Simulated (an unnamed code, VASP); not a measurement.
# Cross-check of PtSe2 between VASP and the unnamed code, part 2 of 2

One calculation is typed for both programs; each brings its own data sets. How far apart do they land? The cell is generated by rule, not measured, and may not be a known phase. The cell is taken from a series of runs on this material, whose earlier steps may have relaxed, scaled, displaced or heated it; both programs get it as it stands.

VASP 6.6.1 and the unnamed code.

So far. Step 2 (unnamed code: single point, LDA, pair 1): The run ends at a pressure of -0.05 GPa, with forces up to 0.29 eV/Å. Step 3 (VASP: single point, LDA, pair 1): The run ends at a pressure of 0.22 GPa, with forces up to 0.28 eV/Å.

### 5. VASP: single point, LDA, pair 2

Level of this step: LDA; plane waves and PAW (Pt, Se); invented cell (VASP).

A single point takes one fixed geometry, so differences don't come from the geometry; what else differs is listed under the comparison.

INCAR

```
SYSTEM = PtSe2
PREC = Accurate
ENCUT = 500
EDIFF = 1E-06
NELM = 120
ISMEAR = 1
SIGMA = 0.2
LREAL = .FALSE.
ALGO = Normal
GGA = PW92
NBANDS = 56
LASPH = .TRUE.
LORBIT = 11
LWAVE = .FALSE.
LCHARG = .FALSE.
ISIF = 2
GGA_COMPAT = .FALSE.
KPAR = 2
```

POSCAR

```
PtSe2
1.0
    0.0000000000      0.0000000000     -3.9630057640
   -5.6340289577     -5.6340289577      0.0000000000
   -5.6340289577      5.6340289577      0.0000000000
Pt Se
4 8
Direct
    0.0000000000      0.4921883166      0.5000000000
    0.0000000000      0.0078116834      0.0000000000
    0.5000000000      0.0037161255      0.5000000000
    0.5000000000      0.4962838745      0.0000000000
    0.0000000000      0.1901502559      0.5000000000
    0.0000000000      0.6901068962      0.0000000000
    0.0000000000      0.8098931038      0.5000000000
    0.0000000000      0.3098497441      0.0000000000
    0.5000000000      0.9824291018      0.1901285760
    0.5000000000      0.5175708982      0.6901285760
    0.5000000000      0.9824291018      0.8098714240
    0.5000000000      0.5175708982      0.3098714240
```

KPOINTS

```
Automatic mesh
0
Gamma
10 6 6
0 0 0
```

The projector-augmented-wave data sets are Pt and Se (LDA family, release 64).

Command:

```bash
$ mpirun -np 2 vasp_std
```

Numbers of over 12 decimals in the logs are rounded to 6 here.

Log:

```text
[banner, memory and clock lines left out]
running    2 mpi-ranks, on    1 nodes
[...]
[... a notice as in an earlier step ...]

 LDA part: xc-table for (Slater(with rela. corr.)+PW92), standard interpolation
 POSCAR, INCAR and KPOINTS ok, starting setup
[...]
entering main loop
       N       E                     dE             d eps       ncg     rms          rms(c)
DAV:   1     0.505667400185E+03    0.50567E+03   -0.38996E+04 10760   0.136E+03
DAV:   2    -0.299859218958E+02   -0.53565E+03   -0.51648E+03 12624   0.262E+02
DAV:   3    -0.675109690525E+02   -0.37525E+02   -0.36305E+02 12720   0.662E+01
DAV:   4    -0.682898007793E+02   -0.77883E+00   -0.77454E+00 12400   0.102E+01
[...]
DAV:  13    -0.643677934960E+02    0.58455E-04   -0.35534E-04 12024   0.761E-02    0.166E-02
DAV:  14    -0.643677936947E+02   -0.19877E-06   -0.31296E-05 11968   0.238E-02    0.900E-03
DAV:  15    -0.643677935272E+02    0.16754E-06   -0.22218E-06  7600   0.627E-03
   1 F= -.64367794E+02 E0= -.64362847E+02  d E =-.148381E-01
```

Parts of OUTCAR (step 5):

```text
  Total        0.4526040      0.4526040     -0.5121557      1.0425071      0.0000000      0.0000000
  in kB        2.8822796      2.8822796     -3.2615177      6.6389094      0.0000000      0.0000000
  external PRESSURE =       0.8343472 kB  Pullay stress =       0.0000000 kB

 POSITION                                       TOTAL-FORCE (eV/Angst)
 -----------------------------------------------------------------------------------
     -5.59002      0.04401      0.00000         0.233604      0.233604      0.000000
     -0.04401     -0.04401      0.00000        -0.233604     -0.233604      0.000000
     -2.83795      2.79608     -1.98150        -0.138953     -0.138953      0.000000
     -2.79608     -2.79608     -1.98150         0.138953      0.138953      0.000000
     -3.88833      1.74570      0.00000        -0.007519     -0.007519      0.000000
     -3.88808     -3.88808      0.00000        -0.021264     -0.021264      0.000000
     -7.37998     -1.74595      0.00000         0.021264      0.021264      0.000000
     -1.74570     -1.74570      0.00000         0.007519      0.007519      0.000000
     -6.60622     -4.46384     -1.98150         0.350630      0.232479      0.000000
     -6.80421      0.97219     -1.98150        -0.232479     -0.350630      0.000000
    -10.09787     -0.97219     -1.98150         0.232479      0.350630      0.000000
     -4.66183     -1.17018     -1.98150        -0.350630     -0.232479      0.000000
 -----------------------------------------------------------------------------------
    total drift:                               -0.000000     -0.000000     -0.000000

  FREE ENERGIE OF THE ION-ELECTRON SYSTEM (eV)
  ---------------------------------------------------
  free  energy   TOTEN  =       -64.3677935272 eV

  energy  without entropy=      -64.3529554002  energy(sigma->0) =      -64.36284748

[... 2 parts as in an earlier step ...]

[... 1 further part left out ...]
[key lines of the parts left out:]
E-fermi :   5.5178
```

The run ends at a pressure of 0.08 GPa, with forces up to 0.42 eV/Å.

### 6. The unnamed code: single point, LDA, pair 2

The same cell, functional (in two slightly different forms), mesh and smearing now go to the unnamed code, which takes its cutoff from its data sets.

The cell is taken from a series of runs on this material, whose earlier steps may have relaxed, scaled, displaced or heated it; both programs get it as it stands.

input.yaml

```yaml
crystal:
  lattice:
    - [0.0, 0.0, -3.963005764]
    - [-5.6340289577, -5.6340289577, 0.0]
    - [-5.6340289577, 5.6340289577, 0.0]
  atoms:
    - { symbol: Pt, position: [0.0, 0.4921883166, 0.5] }
    - { symbol: Pt, position: [0.0, 1.0078116834, 1.0] }
    - { symbol: Pt, position: [0.5, 0.0037161255, 0.5] }
    - { symbol: Pt, position: [0.5, 0.4962838745, 0.0] }
    - { symbol: Se, position: [0.0, 0.1901502559, 0.5] }
    - { symbol: Se, position: [0.0, 0.6901068962, 0.0] }
    - { symbol: Se, position: [0.0, 0.8098931038, 0.5] }
    - { symbol: Se, position: [0.0, 0.3098497441, 0.0] }
    - { symbol: Se, position: [0.5, -0.0175708982, 0.190128576] }
    - { symbol: Se, position: [0.5, 0.5175708982, 0.690128576] }
    - { symbol: Se, position: [0.5, -0.0175708982, 0.809871424] }
    - { symbol: Se, position: [0.5, 0.5175708982, 0.309871424] }
kpoints:
  mp_grid: { grid: [10, 6, 6] }
hamiltonian:
  xc: lda
scf:
  occupations: { method: methfessel_paxton, width: 0.2 }
output:
  forces: true
  stress: true
  eigenvalues: true
```

Command:

```bash
$ dft run input.yaml --threads 8 --pin off --max-ram 14336MiB --backend cpu --events-out ev --progress --plain --runs-dir out
```

Log:

```text
[...]
Crystal: 12 atoms, lattice volume = 251.590 Å³
Basis set: ecut = 420 eV, 4917 PW (Γ)
Bands: 120, of which v1, the nominal top of the filled ones, is band 100 counted from 1 (99 counted from 0)
Symmetry: 8 space group operations
[...]
k-points: 96 of 360
[...]
k-point 0: bands = [... 96 lower, 11.3355, 11.4944, 12.0001, 12.1499, 12.2038, 12.2472, 12.2736, 14.0230, ... 16 higher]
  k-point 1: bands = [... 96 lower, 11.4526, 11.9089, 11.9133, 12.1039, 12.1412, 12.1626, 12.5932, 13.9697, ... 16 higher]
  k-point 2: bands = [... 96 lower, 11.4850, 11.7099, 12.0176, 12.0291, 12.0548, 12.1121, 13.4987, 13.8584, ... 16 higher]
  k-point 95: bands = [... 96 lower, 10.8636, 10.8636, 11.1244, 11.1244, 11.6538, 11.6538, 11.7438, 11.7438, ... 16 higher]
[key lines of the parts left out:]
SCF converged after 9 iterations
Free energy (F): -92047.109550 eV
Fermi energy:    11.775645 eV
P = ⅓ Tr σ = -0.1783 GPa (-1.783 kbar)
```

Wall time 37 s (8 threads of Arm Neoverse N1, shared host); peak memory 2.6 GiB.

The run ends at a pressure of -0.18 GPa, with forces up to 0.43 eV/Å.

### 7. Comparison

What differs besides the data sets and the points named for the pairs above, as far as they apply: the data sets hold 200 valence electrons in the unnamed code (on its default PAW (the set named soft_2) files) and 88 in VASP. Total energies have different zeros and are not compared.

Compared:

```csv
quantity,unnamed code,VASP,difference
pressure (GPa),-0.18,0.08,-0.26
```

Forces on 8 of the 12 atoms, those with the largest forces and the largest differences (eV/Å; atoms numbered as in POSCAR):

```csv
atom,"unnamed code x, y, z","VASP x, y, z"
Pt1,"0.245, 0.245, 0.000","0.234, 0.234, 0.000"
Pt2,"-0.245, -0.245, 0.000","-0.234, -0.234, 0.000"
Pt3,"-0.142, -0.142, 0.000","-0.139, -0.139, 0.000"
Se7,"0.014, 0.014, 0.000","0.021, 0.021, 0.000"
Se9,"0.358, 0.231, 0.000","0.351, 0.232, 0.000"
Se10,"-0.231, -0.358, 0.000","-0.232, -0.351, 0.000"
Se11,"0.231, 0.358, 0.000","0.232, 0.351, 0.000"
Se12,"-0.358, -0.231, 0.000","-0.351, -0.232, 0.000"
```

The forces differ by 5.1 meV/Å r.m.s., which is 3.0 % of the r.m.s. force of 0.167 eV/Å (both taken over all components).

### 8. Summary of results

* r.m.s. force difference (single point, LDA, pair 1): 4.2 meV/Å
* r.m.s. force difference (single point, LDA, pair 2): 5.1 meV/Å

In words: The r.m.s. force difference is 5.1 meV/Å (single point, LDA, pair 2), within the 12 meV/Å picked in this series as the mark of a large difference. The data sets hold unlike numbers of valence electrons (200 in the unnamed code and 88 in VASP), so part of the differences may come from the potentials. How closely two codes agree says nothing of how well the functional describes the real material.

[Lines on the potential files, build, host, timing and source positions are cut from VASP's logs without a mark.]

[Logs are printed without paths, hosts, clocks, repeated set-up lines and the standing remarks that a program may print on its own settings, such as how far it seeks lower states.]

[Hosts, paths, dates, database ids (printed as entryN), source tags and the programs' standing remarks are cut or masked in the printed files.]

[VASP runs that did not converge can be left out without a line of their own.]
